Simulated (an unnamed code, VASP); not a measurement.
# HfSeS in VASP and in the unnamed code

```xyz
3
Lattice="3.6755 0.0000 0.0000 -1.8377 3.1830 0.0000 0.0000 0.0000 32.0000" Properties=species:S:1:pos:R:3 pbc="T T T"
Hf    0.0000    0.0000   16.0778
S     0.0000    2.1220   17.4790
Se    1.8377    1.0610   14.4432
```

The cell was built by a generator and needn't be a form met in nature.

Alike in both runs: functional PBE; dispersion D3(BJ); k mesh 9 × 9 × 1; occupations gaussian, width 0.02 eV; no spin polarisation.

The unnamed code relaxed the structure, and its values are those at the end. VASP's run is a single point on that final structure, the one shown.

|  | VASP | unnamed code |
| --- | --- | --- |
| version | VASP 6.6.1 | unnamed code |
| potentials or method | VASP PAW PBE potentials, release 64 (Hf_pv, S, Se) | scalar-relativistic, plane waves, PAW |
| plane-wave cutoff (eV) | 520 | 420 |
| valence electrons in the cell | 22 | 48 |

The unnamed code gave:

| Item | Value |
| --- | --- |
| gap on the k mesh at the Fermi level (eV) | 0.75 |
| least direct gap on the mesh (eV) | 1.60 |
| rms of the force components (eV/Å) | 0.001 |

Q: What did VASP give for the same quantities?

A: gap on the k mesh at the Fermi level (eV): 0.76; least direct gap on the mesh (eV): 1.61; rms of the force components (eV/Å): 0.026.

The two sets of potentials don't hold the same shells in valence.

Caveats: spin-orbit coupling is left out, which moves the levels of the heavy elements. Expect the measured gap to be larger: semilocal functionals such as PBE lack the derivative discontinuity.
